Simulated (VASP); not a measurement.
Calculation: PBE GGA, VASP's PBE PAW potentials (set 64) (plane waves; VASP 6.6.1).

VASP input:

**POSCAR**
```
Te
1
    3.3932450000     0.0000000000     0.0000000000
   -1.6966220000     2.9386370000     0.0000000000
    0.0000000000     0.0000000000     5.5092520000
Te
2
Direct
  0.3333330000   0.6666670000   0.2500000000
  0.6666670000   0.3333330000   0.7500000000
```

**KPOINTS**
```
Automatic mesh
0
Gamma
9 9 5
```

INCAR:
```
SYSTEM = Te
PREC = Accurate; ENCUT = 300; LREAL = .FALSE.
LASPH = .TRUE.
EDIFF = 1E-8; NELM = 100; ALGO = Normal
LMAXMIX = 4
ISMEAR = -1; SIGMA = 0.1
GGA = PE
IBRION = 8; NSW = 1; ISIF = 2
LWAVE = .FALSE.; LCHARG = .FALSE.
LEPSILON = .TRUE.
```

POTCAR, in this order: Te (PBE.64 set). Program: vasp_std.

The run wrote:

OSZICAR:
```
...
RMM:  69    -0.174293184186E+02    0.35215E-05   -0.20697E-04  1838   0.705E-04    0.674E-05
RMM:  70    -0.174293218866E+02   -0.34680E-05   -0.18759E-04  1830   0.710E-04    0.919E-05
RMM:  71    -0.174293184692E+02    0.34173E-05   -0.20874E-04  1835   0.708E-04    0.576E-05
RMM:  72    -0.174293218450E+02   -0.33757E-05   -0.92129E-05  1833   0.699E-04    0.932E-05
RMM:  73    -0.174293184564E+02    0.33886E-05   -0.17832E-04  1831   0.702E-04    0.659E-05
RMM:  74    -0.174293218539E+02   -0.33975E-05   -0.17504E-04  1832   0.708E-04    0.846E-05
RMM:  75    -0.174293185201E+02    0.33338E-05   -0.20522E-04  1834   0.708E-04    0.633E-05
RMM:  76    -0.174293217742E+02   -0.32540E-05   -0.10810E-04  1832   0.700E-04    0.870E-05
RMM:  77    -0.174293185087E+02    0.32655E-05   -0.19519E-04  1837   0.705E-04    0.664E-05
RMM:  78    -0.174293217976E+02   -0.32889E-05   -0.18991E-04  1829   0.710E-04    0.871E-05
RMM:  79    -0.174293185570E+02    0.32405E-05   -0.16165E-04  1835   0.704E-04    0.618E-05
RMM:  80    -0.174293217313E+02   -0.31742E-05   -0.18393E-04  1831   0.708E-04    0.839E-05
RMM:  81    -0.174293185425E+02    0.31888E-05   -0.20392E-04  1833   0.708E-04    0.637E-05
RMM:  82    -0.174293217333E+02   -0.31909E-05   -0.18109E-04  1833   0.709E-04    0.897E-05
RMM:  83    -0.174293185734E+02    0.31599E-05   -0.10547E-04  1835   0.699E-04    0.615E-05
RMM:  84    -0.174293216748E+02   -0.31014E-05   -0.17205E-04  1837   0.705E-04    0.764E-05
RMM:  85    -0.174293186336E+02    0.30412E-05   -0.17906E-04  1833   0.706E-04    0.685E-05
RMM:  86    -0.174293216936E+02   -0.30600E-05   -0.19366E-04  1828   0.708E-04    0.851E-05
RMM:  87    -0.174293185425E+02    0.31512E-05   -0.86290E-05  1837   0.699E-04    0.611E-05
RMM:  88    -0.174293215913E+02   -0.30488E-05   -0.18524E-04  1832   0.705E-04    0.752E-05
RMM:  89    -0.174293186639E+02    0.29274E-05   -0.16679E-04  1833   0.708E-04    0.643E-05
RMM:  90    -0.174293216012E+02   -0.29373E-05   -0.18492E-04  1835   0.706E-04    0.801E-05
RMM:  91    -0.174293186171E+02    0.29841E-05   -0.11269E-04  1828   0.703E-04    0.588E-05
RMM:  92    -0.174293215742E+02   -0.29571E-05   -0.20718E-04  1837   0.707E-04    0.719E-05
RMM:  93    -0.174293186980E+02    0.28763E-05   -0.14547E-04  1831   0.709E-04    0.580E-05
RMM:  94    -0.174293215533E+02   -0.28553E-05   -0.15231E-04  1835   0.700E-04    0.743E-05
RMM:  95    -0.174293187085E+02    0.28448E-05   -0.13765E-04  1830   0.708E-04    0.614E-05
RMM:  96    -0.174293215546E+02   -0.28461E-05   -0.24194E-04  1834   0.710E-04    0.675E-05
 Linear response to external field, progress :
  Direction:   2
       N       E                     dE             d eps       ncg     rms          rms(c)
RMM:   1    -0.168738422264E+02   -0.16874E+02   -0.14029E+02  3298   0.681E+00
RMM:   2    -0.176046713729E+02   -0.73083E+00   -0.32919E-01  2459   0.152E+00    0.227E+00
RMM:   3    -0.174167312850E+02    0.18794E+00   -0.13613E-01  2481   0.210E+00    0.121E+00
RMM:   4    -0.174200870446E+02   -0.33558E-02   -0.12779E-01  2404   0.204E+00    0.318E-01
RMM:   5    -0.174265142519E+02   -0.64272E-02   -0.20520E-03  2555   0.286E-01    0.175E-01
RMM:   6    -0.174301288804E+02   -0.36146E-02   -0.13572E-04  2609   0.672E-02    0.276E-02
RMM:   7    -0.174300051666E+02    0.12371E-03   -0.19995E-04  2673   0.174E-02    0.284E-02
RMM:   8    -0.174301156507E+02   -0.11048E-03   -0.36767E-04  2713   0.713E-03    0.984E-03
RMM:   9    -0.174301672456E+02   -0.51595E-04   -0.14306E-04  2884   0.214E-03    0.492E-03
RMM:  10    -0.174301801814E+02   -0.12936E-04   -0.17174E-04  2867   0.114E-03    0.829E-04
RMM:  11    -0.174301744029E+02    0.57785E-05   -0.91179E-05  2963   0.605E-04    0.442E-04
RMM:  12    -0.174301753341E+02   -0.93120E-06   -0.15263E-04  2346   0.477E-04    0.306E-04
RMM:  13    -0.174301743658E+02    0.96827E-06   -0.87986E-05  2332   0.475E-04    0.471E-05
RMM:  14    -0.174301757012E+02   -0.13354E-05   -0.15661E-04  1977   0.463E-04    0.395E-05
RMM:  15    -0.174301741365E+02    0.15647E-05   -0.80069E-05  1887   0.459E-04    0.517E-05
RMM:  16    -0.174301758124E+02   -0.16759E-05   -0.17011E-04  1863   0.460E-04    0.441E-05
 Linear response to external field, progress :
  Direction:   3
       N       E                     dE             d eps       ncg     rms          rms(c)
RMM:   1    -0.796051019445E+01   -0.79605E+01   -0.46870E+01  1434   0.693E+00
RMM:   2    -0.897168862827E+01   -0.10112E+01   -0.27029E-01  1181   0.136E+00    0.126E+00
RMM:   3    -0.892728038132E+01    0.44408E-01   -0.45484E-02  1147   0.120E+00    0.627E-01
RMM:   4    -0.894914124538E+01   -0.21861E-01   -0.39310E-02  1146   0.116E+00    0.180E-01
RMM:   5    -0.896326770873E+01   -0.14126E-01   -0.60676E-04  1190   0.185E-01    0.330E-02
RMM:   6    -0.896605872589E+01   -0.27910E-02   -0.38821E-05  1214   0.402E-02    0.858E-03
RMM:   7    -0.896626898993E+01   -0.21026E-03   -0.64332E-05  1214   0.914E-03    0.193E-03
RMM:   8    -0.896635143630E+01   -0.82446E-04   -0.68575E-05  1230   0.250E-03    0.652E-04
RMM:   9    -0.896635664892E+01   -0.52126E-05   -0.10777E-05  1245   0.632E-04    0.108E-04
RMM:  10    -0.896635344443E+01    0.32045E-05   -0.13907E-05  1012   0.143E-04    0.661E-05
RMM:  11    -0.896635371615E+01   -0.27173E-06   -0.34279E-06   515   0.620E-05    0.113E-05
RMM:  12    -0.896635353569E+01    0.18047E-06   -0.38809E-06   374   0.585E-05    0.215E-06
 Linear response DOF=           2
 Linear response progress:
  Degree of freedom:   1/  2
       N       E                     dE             d eps       ncg     rms          rms(c)
RMM:   1    -0.338433514804E-01   -0.33843E-01    0.14362E-02  4995   0.107E+00
RMM:   2    -0.336025876308E-01    0.24076E-03   -0.91966E-04  3886   0.236E-01    0.272E-02
RMM:   3    -0.334949294537E-01    0.10766E-03   -0.19537E-05  4058   0.347E-02    0.197E-02
RMM:   4    -0.333770971335E-01    0.11783E-03   -0.32445E-06  4146   0.141E-02    0.640E-03
RMM:   5    -0.333375518847E-01    0.39545E-04   -0.65621E-06  4186   0.599E-03    0.143E-03
RMM:   6    -0.333401756504E-01   -0.26238E-05   -0.24152E-06  4318   0.146E-03    0.554E-04
RMM:   7    -0.333400676446E-01    0.10801E-06    0.10542E-06  4379   0.373E-04    0.262E-04
RMM:   8    -0.333402043890E-01   -0.13674E-06    0.11450E-07  4487   0.133E-04    0.605E-05
RMM:   9    -0.333402947701E-01   -0.90381E-07    0.59700E-09  5356   0.468E-05    0.127E-05
RMM:  10    -0.333403193414E-01   -0.24571E-07   -0.21643E-09  5928   0.257E-05    0.438E-06
RMM:  11    -0.333403213398E-01   -0.19984E-08    0.53825E-09  5729   0.225E-05    0.207E-06
 Linear response progress:
  Degree of freedom:   2/  2
       N       E                     dE             d eps       ncg     rms          rms(c)
RMM:   1    -0.629806938089E-01   -0.62981E-01    0.55817E-02  2071   0.129E+00
RMM:   2    -0.612323648461E-01    0.17483E-02   -0.22182E-03  1567   0.314E-01    0.949E-02
RMM:   3    -0.612171030078E-01    0.15262E-04   -0.54216E-05  1675   0.538E-02    0.578E-02
RMM:   4    -0.611466681644E-01    0.70435E-04   -0.65684E-06  1690   0.174E-02    0.591E-03
RMM:   5    -0.611363663561E-01    0.10302E-04   -0.16767E-06  1739   0.357E-03    0.102E-03
RMM:   6    -0.611347362325E-01    0.16301E-05   -0.78870E-07  1744   0.954E-04    0.605E-04
RMM:   7    -0.611338839367E-01    0.85230E-06   -0.41092E-07  1735   0.620E-04    0.240E-04
RMM:   8    -0.611341411130E-01   -0.25718E-06   -0.20960E-07  1762   0.289E-04    0.310E-05
RMM:   9    -0.611341457396E-01   -0.46266E-08   -0.87894E-08  1911   0.635E-05    0.137E-05
 Linear response finished
```

OUTCAR:
```
------------------------ aborting loop because EDIFF is reached ----------------------------------------

 HEAD OF MICROSCOPIC STATIC DIELECTRIC TENSOR (INDEPENDENT PARTICLE, excluding Hartree and local field effects)
 ------------------------------------------------------
         116.939955     0.000020     0.000000
           0.000020   116.940005     0.000000
          -0.000000     0.000000    60.126119
 ------------------------------------------------------

 MACROSCOPIC STATIC DIELECTRIC TENSOR (including local field effects in DFT)
 ------------------------------------------------------
         115.171824     0.000020    -0.000000
           0.000020   115.171874     0.000000
          -0.000000     0.000000    59.639867
 ------------------------------------------------------

 PIEZOELECTRIC TENSOR (including local field effects)  for field in x, y, z        (e  Angst)
          XX          YY          ZZ          XY          YZ          ZX
  --------------------------------------------------------------------------------
  x     0.00000     0.00000     0.00000     0.00000     0.00000     0.00000
  y     0.00000     0.00000     0.00000     0.00000     0.00000     0.00000
  z     0.00000     0.00000     0.00000     0.00000     0.00000     0.00000

 PIEZOELECTRIC TENSOR (including local field effects)  for field in x, y, z        (C/m^2)
          XX          YY          ZZ          XY          YZ          ZX
  --------------------------------------------------------------------------------
  x     0.00000     0.00000     0.00000     0.00000     0.00000     0.00000
  y     0.00000     0.00000     0.00000     0.00000     0.00000     0.00000
  z     0.00000     0.00000     0.00000     0.00000     0.00000     0.00000

 BORN EFFECTIVE CHARGES (including local field effects) (in |e|, cummulative output)
 ---------------------------------------------------------------------------------
 ion    1
    1     0.00000     0.00000     0.00000
    2     0.00000     0.00000     0.00000
    3     0.00000     0.00000     0.00000
 ion    2
    1     0.00000     0.00000     0.00000
    2     0.00000     0.00000     0.00000
    3     0.00000     0.00000     0.00000

   1 f  =    1.935979 THz    12.164113 2PiTHz   64.577300 cm-1     8.006561 meV
             X         Y         Z           dx          dy          dz
     -0.000001  1.959092  1.377313     0.000000    0.000000   -0.707107
      1.696624  0.979545  4.131939     0.000000    0.000000    0.707107

   2 f  =    0.000000 THz     0.000000 2PiTHz    0.000001 cm-1     0.000000 meV
             X         Y         Z           dx          dy          dz
     -0.000001  1.959092  1.377313    -0.698312   -0.111179    0.000000
      1.696624  0.979545  4.131939    -0.698312   -0.111179    0.000000

   3 f  =    0.000000 THz     0.000000 2PiTHz    0.000000 cm-1     0.000000 meV
             X         Y         Z           dx          dy          dz
     -0.000001  1.959092  1.377313     0.000000    0.000000    0.707107
      1.696624  0.979545  4.131939     0.000000    0.000000    0.707107

   4 f/i=    0.000000 THz     0.000000 2PiTHz    0.000000 cm-1     0.000000 meV
             X         Y         Z           dx          dy          dz
     -0.000001  1.959092  1.377313    -0.111179    0.698312    0.000000
      1.696624  0.979545  4.131939    -0.111179    0.698312    0.000000

   5 f/i=    1.714145 THz    10.770288 2PiTHz   57.177711 cm-1     7.089129 meV
             X         Y         Z           dx          dy          dz
     -0.000001  1.959092  1.377313     0.667585   -0.233088    0.000000
      1.696624  0.979545  4.131939    -0.667585    0.233088    0.000000

   6 f/i=    1.714145 THz    10.770291 2PiTHz   57.177727 cm-1     7.089131 meV
             X         Y         Z           dx          dy          dz
     -0.000001  1.959092  1.377313     0.233088    0.667585    0.000000
      1.696624  0.979545  4.131939    -0.233088   -0.667585    0.000000

 MACROSCOPIC STATIC DIELECTRIC TENSOR IONIC CONTRIBUTION
 ------------------------------------------------------
           0.000000     0.000000     0.000000
           0.000000     0.000000     0.000000
           0.000000     0.000000     0.000000
 ------------------------------------------------------

 ELASTIC MODULI CONTR FROM IONIC RELAXATION (kBar)
 Direction    XX          YY          ZZ          XY          YZ          ZX
 --------------------------------------------------------------------------------
 XX          -0.0000      0.0000     -0.0000      0.0000      0.0000      0.0000
 YY           0.0000     -0.0000      0.0000     -0.0000      0.0000     -0.0000
 ZZ          -0.0000      0.0000     -0.0000      0.0000      0.0000      0.0000
 XY           0.0000     -0.0000      0.0000     -0.0000      0.0000     -0.0000
 YZ           0.0000      0.0000      0.0000      0.0000      0.0000      0.0000
 ZX           0.0000     -0.0000      0.0000     -0.0000      0.0000     -0.0000
 --------------------------------------------------------------------------------

 PIEZOELECTRIC TENSOR IONIC CONTR  for field in x, y, z        (C/m^2)
          XX          YY          ZZ          XY          YZ          ZX
  --------------------------------------------------------------------------------
  x     0.00000     0.00000     0.00000     0.00000     0.00000     0.00000
  y     0.00000     0.00000     0.00000     0.00000     0.00000     0.00000
  z     0.00000     0.00000     0.00000     0.00000     0.00000     0.00000
```
(Selected blocks of OUTCAR.)

### OUTCAR
```
 val. band max:        8.3312411334   @ k =   0.2222  -0.0000   0.0000

 cond. band min:       8.4183735292   @ k =   0.4444  -0.0000   0.2000


 Fermi energy:         8.4000131784

 k-point     1 :       0.0000    0.0000    0.0000
  band No.  band energies     occupation
      1      -5.8172      2.00000
      2      -2.7477      2.00000
      3       2.0393      2.00000
      4      10.0299      0.00000
      5      10.0299      0.00000
      6      11.4037      0.00000
      7      11.4037      0.00000
      8      11.5940      0.00000
      9      15.0063      0.00000
     10      17.0267      0.00000

 k-point     2 :       0.1111   -0.0000    0.0000
  band No.  band energies     occupation
      1      -5.6223      2.00000
      2      -2.5935      2.00000
      3       2.2463      2.00000
      4       8.5152      0.48018
      5       9.5002      0.00003
      6      10.3971      0.00000
      7      11.3849      0.00000
      8      11.3876      0.00000
      9      15.4098      0.00000
     10      16.6661      0.00000

 k-point     3 :       0.2222   -0.0000    0.0000
  band No.  band energies     occupation
      1      -5.0494      2.00000
      2      -2.1746      2.00000
      3       2.8560      2.00000
      4       6.0445      2.00000
      5       8.3312      1.33092
      6       8.6035      0.23109
      7      10.5921      0.00000
      8      11.0050      0.00000
      9      13.9990      0.00000
     10      16.2933      0.00000

 k-point     4 :       0.3333   -0.0000    0.0000
  band No.  band energies     occupation
      1      -4.1524      2.00000
      2      -1.6962      2.00000
      3       3.8210      2.00000
      4       3.9774      2.00000
      5       6.2139      2.00000
      6       7.8745      1.98962
      7       9.1528      0.00107
      8      10.4930      0.00000
      9      12.9672      0.00000
     10      15.4004      0.00000

 k-point     5 :       0.4444   -0.0000    0.0000
...
```

This cell is a metal: bands are partly filled at the Fermi energy, and the "val. band max" and "cond. band min" lines don't mark a real gap. A metal has no finite static dielectric constant, so the printed dielectric tensors are artefacts of the finite k-mesh and the smearing. Unless said otherwise, spin-orbit coupling is left out, though it shifts the bands of the heavy elements here.

The structure was generated: Te was put into a hypothetical hexagonal close-packed structure (P6₃/mmc), not its known phase of helical chains. The imaginary modes (f/i) belong to this model structure. The cell was not relaxed at this level. The run is one of a series of settings (EDIFF = 1E-8, IBRION = 8, LEPSILON = .TRUE., NSW = 1 against the base run), some of them coarse on purpose.
